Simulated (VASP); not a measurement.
# 2H-MoSSe monolayer: relaxation and electronic structure

Wanted: how 2H-MoSSe monolayer relaxes, and what it costs to take an electron out.

Main program and level: VASP 6.6.1; PBE with D3(BJ), no spin polarisation; plane waves and PAW (Se, Mo, S).

Most raw output is cut from this account.

### 1. Starting point

The cell holds 3 atoms: 1 Se, 1 Mo and 1 S. Its edges and angles: a = 3.250 Å, b = 3.250 Å, c = 21.393 Å, α = 90.0°, β = 90.0°, γ = 120.0°. Vacuum lies along c.

### 2. Surface relaxation

The sheet's cell relaxes in its plane with the atoms, while the vacuum is kept.

The input, INCAR:

```
SYSTEM = MoSeS
PREC = Normal
ENCUT = 400
EDIFF = 1E-05
NELM = 120
ISMEAR = -1
SIGMA = 0.05
LREAL = .FALSE.
ALGO = Fast
GGA = PE
IVDW = 12
NBANDS = 15
LORBIT = 11
LWAVE = .FALSE.
LCHARG = .FALSE.
KPAR = 2
IBRION = 2
NSW = 40
ISIF = 3
EDIFFG = -0.02
POTIM = 0.4
IDIPOL = 3
LDIPOL = .TRUE.
DIPOL = 0.5 0.5 0.502
LATTICE_CONSTRAINTS = .TRUE. .TRUE. .FALSE.
```

The input, POSCAR:

```
MoSeS
1.0
    3.2500000000      0.0000000000      0.0000000000
   -1.6250000000      2.8145825623      0.0000000000
    0.0000000000      0.0000000000     21.3930713782
Se Mo S
1 1 1
Direct
    0.3333333333      0.6666666667      0.4206969556
    0.0000000000      0.0000000000      0.5052301876
    0.3333333333      0.6666666667      0.5793030444
```

The input, KPOINTS:

```
Automatic mesh
0
Gamma
12 12 1
0 0 0
```

Potentials, in the order of the species: Se, Mo and S (PBE family, release 64).

Launch:

```console
mpirun -np 2 vasp_std
```

The job ended after 32 s (2 MPI ranks of AMD EPYC 9R14 (Zen 4), shared host; peak memory 0.37 GiB; 62 s of CPU time).

This run has no spin polarisation, although Mo can carry a moment. The gap is read on the k-mesh alone, so it is an upper bound where the band edges lie off the mesh. LASPH is off, so gradient terms of the non-spherical density inside the spheres are left out; for open d or f shells this can shift gaps and moments. The data set Mo keeps the semicore shell frozen, which is cheaper and a little less accurate. The run keeps the 6 symmetry operations of its start, so it cannot find a distortion of lower symmetry.

The steps of the relaxation:

| step | energy less that of the first step (eV) | largest force (eV/Å) | pressure (GPa) | volume (Å³) |
| --- | --- | --- | --- | --- |
| 1 | 0.0000 | 1.5563 | -2.58 | 195.69 |
| 2 | -0.0980 | 0.0746 | 1.20 | 183.68 |
| 3 | -0.1151 | 0.4239 | 0.00 | 186.85 |
| 4 | -0.1307 | 0.2346 | -0.01 | 189.01 |
| 5 | -0.1355 | 0.2256 | 0.00 | 190.82 |
| 6 | -0.1356 | 0.2469 | 0.02 | 191.07 |
| 7 | -0.1362 | 0.1836 | -0.05 | 191.90 |
| 8 | -0.1369 | 0.0205 | -0.06 | 191.55 |
| 9 | -0.1369 | 0.0167 | -0.04 | 191.54 |

```
cell as run  before  after  change
      a (Å)   3.250  3.215  -1.1 %
      b (Å)   3.250  3.215  -1.1 %
```

The atoms that moved most (Å, along periodic axes as changes of fractional coordinates times the final cell, across vacuum about the mean position):

| atom | dx | dy | dz | length |
| --- | --- | --- | --- | --- |
| Se1 | 0.000 | 0.000 | 0.081 | 0.081 |
| S3 | 0.000 | 0.000 | -0.065 | 0.065 |
| Mo2 | 0.000 | 0.000 | -0.016 | 0.016 |

Final coordinates:

```xyz
3
Lattice="3.2154 0.0000 0.0000 -1.6077 2.7846 0.0000 0.0000 0.0000 21.3931" Properties=species:S:1:pos:R:3
Se    0.0000    1.8564    9.0813
Mo    0.0000    0.0000   10.7923
S     0.0000    1.8564   12.3278
```

This step gave:

```
electronic cycles              : 67
electrons                      : 18
free energy (TOTEN)            : -21.85 eV
Fermi energy                   : -1.691 eV
metallic                       : no
dipole moment                  : 0, 0, 0.03727 e·Å
gap on the k-mesh              : 1.673 eV
least direct gap on the k-mesh : 1.673 eV
```

The run ended after 9 ionic steps, 0.137 eV below its first step, once forces and stress met EDIFFG = -0.02.

VASP counts the dipole in electrons times Å, so a positive number points the physical dipole along −c.

### 3. Potential and states of the slab

A static run writes the electrostatic potential without exchange and correlation (LVHAR), which is flat in the vacuum and gives the level to count from. The dipole correction cancels the field that unlike faces would set up across the vacuum.

The input, INCAR:

```
SYSTEM = MoSeS
PREC = Normal
ENCUT = 340
EDIFF = 1E-06
NELM = 120
ISMEAR = -1
SIGMA = 0.05
LREAL = .FALSE.
ALGO = Fast
GGA = PE
IVDW = 12
NBANDS = 22
LORBIT = 11
LWAVE = .FALSE.
LCHARG = .TRUE.
IDIPOL = 3
LDIPOL = .TRUE.
DIPOL = 0.5 0.5 0.502
LVHAR = .TRUE.
LVACPOTAV = .TRUE.
LELF = .TRUE.
NEDOS = 1500
```

The input, POSCAR:

```
MoSeS
1.0
    3.2153530674      0.0000000000      0.0000000000
   -1.6076765337      2.7845774385      0.0000000000
    0.0000000000      0.0000000000     21.3930713782
Se Mo S
1 1 1
Direct
    0.3333333333      0.6666666667      0.4244974201
    0.0000000000      0.0000000000      0.5044786957
    0.3333333333      0.6666666667      0.5762540718
```

KPOINTS is that of step 2.

Launch:

```console
mpirun -np 2 vasp_std
```

It took 12 s on 2 MPI ranks; peak memory 0.29 GiB; 22 s of CPU time.

Numbers from this step:

* electronic cycles: 21
* free energy (TOTEN): -21.84 eV
* dipole moment: 0, 0, 0.03731 e·Å
* vacuum levels: 3.479, 2.725 eV
* ionisation potentials of the upper and lower face: 5.987, 5.233 eV
* electron affinities of the upper and lower face: 4.313, 3.559 eV

The density of states has structure finer than the step of the table below, so its rows give means over 0.5 eV, whole bins alone (the curve runs from -12.0 to 9.67 eV). Peaks (eV: height): total -3.79: 5.37, 8.32: 5.22, 9.09: 5.36, 9.61: 6.68; Se s -3.75: 0.102, 1.90: 0.046, 8.28: 0.0722, 9.61: 0.0648; Se p -3.75: 0.824, -3.05: 0.732, -1.72: 0.820, -1.41: 1.04; Se d 7.97: 0.193, 8.32: 0.226, 8.67: 0.164, 9.15: 0.232; Mo s -3.75: 0.298, 6.75: 0.257, 7.97: 0.235, 8.32: 0.320.

Density of states against energy, zero at the valence-band top; means over each step; 7 of 9 lines; values in states/eV/cell:

```
energy (eV)   total     Se s    Se p     Se d     Mo s     Mo p     Mo d
      -11.5  0.0149   8.7e-4       0        0   2.5e-5   2.6e-4  0.00150
      -11.0       0        0       0        0        0        0        0
      -10.5       0        0       0        0        0        0        0
      -10.0       0        0       0        0        0        0        0
       -9.5       0        0       0        0        0        0        0
       -9.0       0        0       0        0        0        0        0
       -8.5       0        0       0        0        0        0        0
       -8.0       0        0       0        0        0        0        0
       -7.5       0        0       0        0        0        0        0
       -7.0       0        0       0        0        0        0        0
       -6.5       0        0       0        0        0        0        0
       -6.0   0.100   3.1e-4  0.0230   1.9e-4   0.0108  0.00232   0.0105
       -5.5    1.38  0.00753   0.288  0.00499    0.128   0.0291    0.220
       -5.0    3.55   0.0206   0.555   0.0139    0.147   0.0975    0.850
       -4.5    1.13   0.0114   0.198  0.00342   0.0153   0.0349    0.270
       -4.0    2.49   0.0411   0.382   0.0106    0.105   0.0992    0.558
       -3.5    2.37   0.0439   0.386  0.00973    0.119   0.0762    0.539
       -3.0    3.56   0.0121   0.517   0.0154   0.0245    0.103     1.14
       -2.5    1.84  0.00654   0.230  0.00908   0.0124   0.0418    0.722
       -2.0    2.54   0.0212   0.518  0.00870   0.0114   0.0985    0.627
       -1.5    3.44   0.0226   0.788   0.0204   0.0158    0.166    0.934
       -1.0    1.88  0.00910   0.412   0.0140  0.00888   0.0896    0.616
       -0.5    2.87  0.00409   0.280   0.0115   0.0159   0.0816     1.44
        0.0   0.850  0.00114  0.0480  0.00299  0.00648   0.0110    0.510
        0.5  6.5e-4        0  4.2e-5        0        0        0   4.4e-4
        1.0       0        0       0        0        0        0        0
        1.5   0.322  0.00363  0.0312  0.00356  0.00403  0.00264    0.185
        2.0    3.51   0.0294   0.320   0.0285   0.0219   0.0334     2.22
        2.5    3.99   0.0199   0.329   0.0348   0.0333   0.0341     2.45
        3.0    2.96   0.0196   0.278   0.0407  0.00588   0.0341     1.50
        3.5    1.70   0.0170   0.229   0.0237  0.00155   0.0133    0.783
        4.0    2.41   0.0204   0.348   0.0312  0.00271  0.00548     1.11
        4.5    1.09   0.0204   0.126   0.0107  0.00155  0.00358    0.556
        5.0   0.361  0.00447  0.0131  0.00111  0.00401  0.00101   0.0300
        5.5   0.565  0.00341  0.0129  0.00233  0.00581  0.00212   0.0117
        6.0    1.46  0.00608  0.0175   0.0319   0.0989   0.0226   0.0597
        6.5    2.18  0.00912  0.0358   0.0565    0.131   0.0556    0.101
        7.0    2.40   0.0140  0.0538   0.0630    0.124   0.0729    0.103
        7.5    2.35   0.0244  0.0363   0.0648    0.118   0.0470   0.0544
        8.0    3.70   0.0387  0.0777    0.141    0.168    0.154    0.113
        8.5    3.73   0.0306   0.102    0.145    0.143    0.100    0.146
        9.0    3.52   0.0220  0.0702    0.141   0.0845    0.125    0.151
```

Zero at the Fermi level. The planar average of the electrostatic potential by height:

```
height (Å)  planar average of the electrostatic potential (eV)
         0                                                4.80
         1                                                4.42
         2                                                4.42
         3                                                4.42
         4                                                4.42
         5                                                4.42
         6                                                4.41
         7                                                4.30
         8                                                2.19
         9                                               -11.4
        10                                               -5.12
        11                                               -8.25
        12                                               -11.7
        13                                               -1.18
        14                                                4.91
        15                                                5.16
        16                                                5.17
        17                                                5.17
        18                                                5.17
        19                                                5.17
        20                                                5.17
        21                                                5.16
```

Density of states in the PAW spheres, an atom over height of the layer and energy from the Fermi level.

Ten even steps from '0' (0.00 states/eV) to '9' (1.42 states/eV), each cell a mean:
```
000
000
000
020
192
282
452
573
453
263
152
485
253
474
111
242
474
231
000
000
000
000
```
Columns: height of the layer (Å) from 9.1 to 12.3 (not evenly spaced); rows upwards: energy from the Fermi level (eV) from -7.9 to 0.5.

Valence density in the ca plane at fractional y = 0.667, with atoms of Se and S within 0.2 Å of it. It is the smooth field of the valence electrons, not physical close to the nuclei.

Ten even steps from '0' (0.0 e/Å³) to '9' (1.1 e/Å³), each cell a mean:
```
00000000000000000011222233222110000000000000
00000000000000000001122233222110000000000000
00000000000000000123443223334421000000000000
00000000000000000257775322479974100000000000
00000000000000001475266322597597200000000000
00000000000000001474156322596497200000000000
00000000000000000367675322489984100000000000
00000000000000000124543322345531000000000000
```
Columns run along c (16.0 Å, from fractional 0.09 to 0.84 of the cell), rows up along a (3.2 Å). Atoms in or near the plane, at fractional coordinates: Se at (0.42, 0.33), S at (0.58, 0.33).

ELF in the ca plane at fractional y = 0.667, with atoms of Se and S within 0.2 Å of it. It is the smooth field of the valence electrons, not physical close to the nuclei.

Values, 5 rows by 16 columns, each cell a mean:
```
0.00 0.00 0.00 0.01 0.07 0.25 0.24 0.17 0.21 0.19 0.04 0.00 0.03 0.00 0.00 0.00
0.00 0.00 0.00 0.05 0.36 0.63 0.52 0.21 0.51 0.59 0.27 0.03 0.00 0.00 0.00 0.00
0.00 0.00 0.00 0.30 0.81 0.82 0.71 0.30 0.70 0.82 0.74 0.18 0.00 0.00 0.00 0.00
0.00 0.00 0.01 0.37 0.86 0.77 0.67 0.31 0.64 0.78 0.80 0.27 0.00 0.00 0.00 0.00
0.00 0.00 0.07 0.11 0.58 0.80 0.66 0.24 0.67 0.78 0.48 0.07 0.00 0.00 0.00 0.00
```
Columns run along c (16.0 Å, from fractional 0.17 to 0.91 of the cell), rows up along a (3.2 Å). Atoms in or near the plane, at fractional coordinates: Se at (0.42, 0.33), S at (0.58, 0.33).

Electrostatic potential energy in the ca plane at fractional y = 0.667, with atoms of Se and S within 0.2 Å of it. With pseudopotentials it is smooth inside the atoms' cores, unlike the true potential.

Values in eV, 5 rows by 16 columns, each cell a mean:
```
  3   3   3   3   3   3   1  -1  -9 -10  -1   2   3   3   3   3
  3   3   3   3   3   2  -1  -8  -7  -8  -5   1   3   3   3   3
  3   3   3   3   3   2 -16 -43  -9  -6 -45 -13   3   3   3   3
  3   3   3   3   3   2 -21 -41 -12  -8 -51 -18   3   3   3   3
  3   3   3   3   3   2  -5 -23  -6  -6 -18  -3   3   3   3   3
```
Columns run along c (16.0 Å, from fractional 0.09 to 0.84 of the cell; values clipped at the 3rd and 97th percentile), rows up along a (3.2 Å). Atoms in or near the plane, at fractional coordinates: Se at (0.42, 0.33), S at (0.58, 0.33).

The map of layer states is cut here 0.5 eV above the Fermi level, so it leaves out the states above that.

The vacuum level lies 5.99 eV above the highest filled level at the upper face; the two faces differ by 0.75 eV, the step that the slab's dipole of 0.037 e·Å makes.

VASP counts the dipole in electrons times Å, so a positive number points the physical dipole along −c.

The program found no field-free point at its default tolerance, but its printed level agrees with the flat part of the planar average.

### 4. The slab in a field, field -0.1

A field across the slab, with the atoms held, gives the electronic response: the dipole changes linearly with the field, and the energy has a linear term from the slab's own dipole and a quadratic one from its polarisability.

The input, INCAR:

```
SYSTEM = MoSeS
PREC = Normal
ENCUT = 340
EDIFF = 1E-06
NELM = 120
ISMEAR = -1
SIGMA = 0.05
LREAL = .FALSE.
ALGO = Fast
GGA = PE
IVDW = 12
NBANDS = 15
LORBIT = 11
LWAVE = .FALSE.
LCHARG = .FALSE.
KPAR = 2
IDIPOL = 3
LDIPOL = .TRUE.
DIPOL = 0.5 0.5 0.502
EFIELD = -0.1
LVHAR = .TRUE.
```

POSCAR is that of step 3.

KPOINTS is that of step 3.

Launch:

```console
mpirun -np 2 vasp_std
```

Run time: 8.6 s. Hardware: 2 MPI ranks; peak memory 0.32 GiB.

Numbers from this step:

```yaml
fermi_energy: -1.698 eV
dipole_moment: 0, 0, 0.01082 e·Å
gap_on_the_k_mesh: 1.674 eV
least_direct_gap_on_the_k_mesh: 1.674 eV
```

Zero at the Fermi level. Planar average of the electrostatic potential against height:

| height (Å) | planar average of the electrostatic potential (eV) |
| --- | --- |
| 0 | 4.80 |
| 1 | 3.73 |
| 2 | 3.82 |
| 3 | 3.92 |
| 4 | 4.02 |
| 5 | 4.12 |
| 6 | 4.22 |
| 7 | 4.21 |
| 8 | 2.16 |
| 9 | -11.4 |
| 10 | -5.13 |
| 11 | -8.24 |
| 12 | -11.7 |
| 13 | -1.16 |
| 14 | 4.99 |
| 15 | 5.33 |
| 16 | 5.44 |
| 17 | 5.54 |
| 18 | 5.64 |
| 19 | 5.74 |
| 20 | 5.84 |
| 21 | 5.90 |

Energy at zero smearing: -21.84096 eV.

### 5. The slab in a field, field 0.1

INCAR, as its differences from that of step 4:

```diff
@@ -19,3 +19,3 @@
 DIPOL = 0.5 0.5 0.502
-EFIELD = -0.1
+EFIELD = 0.1
 LVHAR = .TRUE.
```

POSCAR is that of step 4.

KPOINTS is that of step 4.

Launch:

```console
mpirun -np 2 vasp_std
```

Elapsed: 9 s, on 2 MPI ranks; peak memory 0.32 GiB.

This step gave:

```
electronic cycles              : 22
free energy (TOTEN)            : -21.85 eV
Fermi energy                   : -1.685 eV
dipole moment                  : 0, 0, 0.06381 e·Å
gap on the k-mesh              : 1.673 eV
least direct gap on the k-mesh : 1.673 eV
```

The planar average of the electrostatic potential oscillates, so the rows of the table below give means over windows of 1 Å about each position, cut where the curve ends. Its maxima inside the range that stand out by 2 % of the span (Å: eV): 10.0: -5.08, 11.5: -5.71, 14.7: 5.00. Its minima: 9.2: -11.6, 10.8: -8.70, 12.3: -14.4.

Zero at the Fermi level. Table of planar average of the electrostatic potential by height; means over each step:

```csv
height (Å),planar average of the electrostatic potential (eV)
0,5.05
1,5.11
2,5.01
3,4.91
4,4.81
5,4.71
6,4.60
7,4.36
8,1.16
9,-10.4
10,-6.81
11,-7.70
12,-10.8
13,-2.69
14,4.71
15,4.98
16,4.90
17,4.80
18,4.70
19,4.60
20,4.50
21,4.45
```

Energy at zero smearing: -21.84842 eV.

### 6. Putting the energies together

This step: slab, PBE + D3(BJ); plane waves and PAW (VASP 6.6.1).

This step runs nothing: it gathers the runs above.

This step gave:

```yaml
polarisability_per_area_of_the_slab_or_monolayer: 0.4261 Å
ionisation_potential_at_the_upper_face: 5.987 eV
```

VASP counts both for electrons: a positive EFIELD is a field along -c, and a positive dipole, in electrons times A, points along -c. Field, by row:

```csv
EFIELD (eV/Å),dipole along z (e Å),energy change (eV)
-0.1,0.01082,0.002402
0,0.03731,0
0.1,0.06381,-0.005055
```

The polarisability is the slope of the dipole against the field, as a volume for each unit of area.

### 7. Slab, bad settings

This step: PBE with D3(BJ), no spin polarisation; plane waves and PAW (Se, Mo, S) (VASP 6.6.1).

As a lesson, the run is repeated with a fault in its input.

INCAR, as its differences from that of step 5:

```diff
@@ -4,3 +4,3 @@
 EDIFF = 1E-06
-NELM = 120
+NELM = 84
 ISMEAR = -1
@@ -19,3 +19,3 @@
 DIPOL = 0.5 0.5 0.502
-EFIELD = 0.1
 LVHAR = .TRUE.
+LVACPOTAV = .TRUE.
```

POSCAR is that of step 5.

The input, KPOINTS:

```
Automatic mesh
0
Gamma
1 1 1
0 0 0
```

Launch:

```console
mpirun -np 2 vasp_gam
```

The job ended after 3 s (2 MPI ranks; peak memory 0.25 GiB).

The fault in the input: one k point for a small cell. The run ended without an error; the comparison shows what it cost.

Against the run that it repeats, NBANDS also differs.

Side by side:

```csv
quantity,this run,the run it repeats,difference
energy at zero smearing (eV),-13.705,-21.843,8.14
free energy (TOTEN) (eV),-13.705,-21.843,8.14
Fermi energy (eV),-1.6042,-1.6912,0.0870
gap on the k-mesh (eV),2.4158,1.6734,0.742
electronic cycles,22,21,1
```

One result that differs is the free energy (TOTEN), -13.7 eV against -21.8 eV.

The energy is off by more than 1 eV an atom and means nothing for this system.

### 8. Summary of results

- ionisation potential of the clean slab: 5.99 eV
- polarisability per area of the slab or monolayer: 0.426 Å

In words: The ionisation potential is 5.99 eV at the upper face and 5.23 eV at the lower. The atom that ends on top (S) moved inwards by 0.07 Å, counted from the mean of all atoms. Semilocal band edges put the ionisation potential too low and the gap too small. The slab has a gap, so the level below the vacuum is counted from the highest filled level.

[Lines on the potential files, build, host, timing and source positions are cut from VASP's logs without a mark.]

[Logs are printed without paths, hosts, clocks, repeated set-up lines and the standing remarks that a program may print on its own settings, such as how far it seeks lower states.]

[Hosts, paths, dates, database ids (printed as entryN), source tags and the programs' standing remarks are cut or masked in the printed files.]

[Runs that stopped without an error message from VASP are left out.]

[In band tables of VASP the shares of atoms and orbitals are scaled to a sum of 1 inside the atoms' spheres.]
